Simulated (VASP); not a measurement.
These are PBE GGA with D3 dispersion (Becke-Johnson damping), VASP's PBE PAW potentials (set 64) (plane waves; VASP 6.6.1) values and carry that method's errors.

The input files of a VASP run:

### KPOINTS
```
Regular mesh
0
G
  4 4 4
```

File POSCAR:
```
CsSnI3
6.0741720
  1.0000000494   0.0000000000   0.0000000000
  0.0000000000   1.0000000494   0.0000000000
  0.0000000000   0.0000000000   1.0000000494
Cs Sn I
1 1 3
direct
  0.0000000000   0.0000000000   0.0000000000
  0.5000000000   0.5000000000   0.5000000000
  0.5000000000   0.0000000000   0.5000000000
  0.0000000000   0.5000000000   0.5000000000
  0.5000000000   0.5000000000   0.0000000000
```

### INCAR
```
! general
SYSTEM =CsSnI3
PREC   =Accurate
ENCUT  =520
LREAL  =.FALSE.   ! projection in real space or not
LASPH  =.TRUE.   ! aspherical one-centre terms

! electronic loop
EDIFF  =1E-7
NELM   =100   ! most electronic steps
ALGO   =Normal   ! blocked Davidson
LMAXMIX=4

! smearing
ISMEAR =0   ! Gaussian
SIGMA  =0.05   ! width (eV)

! functional
GGA    =PE
IVDW   =12   ! D3, Becke-Johnson

! ions
ISIF   =2   ! forces and stress, cell fixed

! output
LWAVE  =.FALSE.
LCHARG =.FALSE.
```

POTCAR, in this order: Cs_sv Sn_d I (PBE.64 set). Program: vasp_std.

Output of the run:

OUTCAR:
```
 ion  position               nearest neighbor table
   1  0.000  0.000  0.000-
   2  0.500  0.500  0.500-   3 3.04   4 3.04   5 3.04   5 3.04   3 3.04   4 3.04
   3  0.500  0.000  0.500-   2 3.04   2 3.04
   4  0.000  0.500  0.500-   2 3.04   2 3.04
   5  0.500  0.500  0.000-   2 3.04   2 3.04
  LATTYP: Found a simple cubic cell.
 ALAT       =     6.0741723002
 Subroutine PRICEL returns:
 Original cell was already a primitive cell.
 Subroutine GETGRP returns: Found 48 space group operations
The static configuration has the point symmetry O_h .
The dynamic configuration has the point symmetry O_h .
 Subroutine INISYM returns: Found 48 space group operations
 Subroutine IBZKPT returns following result:
 Found     10 irreducible k-points:

 Following reciprocal coordinates:
            Coordinates               Weight
  0.000000  0.000000  0.000000      1.000000
  0.250000  0.000000  0.000000      6.000000
  0.500000  0.000000  0.000000      3.000000
  0.250000  0.250000  0.000000     12.000000
  0.500000  0.250000  0.000000     12.000000
  0.500000  0.500000  0.000000      3.000000
  0.250000  0.250000  0.250000      8.000000
  0.500000  0.250000  0.250000     12.000000
  0.500000  0.500000  0.250000      6.000000
  0.500000  0.500000  0.500000      1.000000
   k-points           NKPTS =     10   k-points in BZ     NKDIM =     10   number of bands    NBANDS=     26
   number of dos      NEDOS =    301   number of ions     NIONS =      5
   total plane-waves  NPLWV = 110592
   dimension x,y,z NGX =    48 NGY =   48 NGZ =   48
   dimension x,y,z NGXF=    96 NGYF=   96 NGZF=   96
   ions per type =               1   1   3
   PREC   = accura    normal or accurate (medium, high low for compatibility)
   ISTART =      0    job   : 0-new  1-cont  2-samecut
   ICHARG =      2    charge: 1-file 2-atom 10-const
   ISPIN  =      1    spin polarized calculation?
   LNONCOLLINEAR =      F non collinear calculations
...
```

OSZICAR:
```
       N       E                     dE             d eps       ncg     rms          rms(c)
DAV:   1     0.365512082228E+03    0.36551E+03   -0.18420E+04   520   0.158E+03
DAV:   2     0.329262151387E+02   -0.33259E+03   -0.32579E+03   602   0.323E+02
DAV:   3    -0.119683093662E+02   -0.44895E+02   -0.44525E+02   614   0.127E+02
DAV:   4    -0.139575700455E+02   -0.19893E+01   -0.19814E+01   630   0.303E+01
DAV:   5    -0.140167605520E+02   -0.59191E-01   -0.59134E-01   816   0.518E+00    0.483E+00
DAV:   6    -0.138210457485E+02    0.19571E+00   -0.36559E-01   676   0.340E+00    0.324E+00
DAV:   7    -0.138078762401E+02    0.13170E-01   -0.28986E-01   674   0.236E+00    0.963E-01
DAV:   8    -0.138093684212E+02   -0.14922E-02   -0.42650E-02   616   0.144E+00    0.304E-01
DAV:   9    -0.138093897363E+02   -0.21315E-04   -0.17263E-03   706   0.303E-01    0.158E-01
DAV:  10    -0.138096906132E+02   -0.30088E-03   -0.12379E-03   640   0.236E-01    0.593E-02
DAV:  11    -0.138097434204E+02   -0.52807E-04   -0.33831E-04   612   0.126E-01    0.114E-02
DAV:  12    -0.138097482333E+02   -0.48129E-05   -0.31789E-05   694   0.391E-02    0.142E-02
DAV:  13    -0.138097476832E+02    0.55007E-06   -0.10601E-06   710   0.689E-03    0.494E-03
DAV:  14    -0.138097473410E+02    0.34215E-06   -0.48335E-07   620   0.530E-03    0.137E-03
DAV:  15    -0.138097472693E+02    0.71746E-07   -0.20133E-07   488   0.316E-03
   1 F= -.15147259E+02 E0= -.15146557E+02  d E =-.140377E-02
```

**OUTCAR**
```
------------------------ aborting loop because EDIFF is reached ----------------------------------------
 Edisp (eV)   -1.33751
  FORCE on cell =-STRESS in cart. coord.  units (eV):
  Direction    XX          YY          ZZ          XY          YZ          ZX
  --------------------------------------------------------------------------------------
  Total       1.66692     1.66692     1.66692     0.00000     0.00000    -0.00000
  in kB      11.91689    11.91689    11.91689     0.00000     0.00000    -0.00000
  external pressure =       11.92 kB  Pullay stress =        0.00 kB
  volume of cell :      224.11
      direct lattice vectors                 reciprocal lattice vectors
     6.074172300  0.000000000  0.000000000     0.164631484  0.000000000  0.000000000
     0.000000000  6.074172300  0.000000000     0.000000000  0.164631484  0.000000000
     0.000000000  0.000000000  6.074172300     0.000000000  0.000000000  0.164631484
 POSITION                                       TOTAL-FORCE (eV/Angst)
 -----------------------------------------------------------------------------------
      0.00000      0.00000      0.00000         0.000000      0.000000      0.000000
      3.03709      3.03709      3.03709         0.000000      0.000000      0.000000
      3.03709      0.00000      3.03709         0.000000      0.000000      0.000000
      0.00000      3.03709      3.03709         0.000000      0.000000      0.000000
      3.03709      3.03709      0.00000         0.000000      0.000000      0.000000
 -----------------------------------------------------------------------------------
    total drift:                                0.000000     -0.000000     -0.000000
  FREE ENERGIE OF THE ION-ELECTRON SYSTEM (eV)
  ---------------------------------------------------
  free  energy   TOTEN  =       -15.1472592519 eV

  energy  without entropy=      -15.1458554853  energy(sigma->0) =      -15.14655737
```
(Selected blocks of OUTCAR.)

The compound is CsSnI3 in the cubic perovskite structure, the ideal cubic form; the compound distorts at low or room temperature. This cell is one point of a volume scan, at 0.94 of the reference volume.
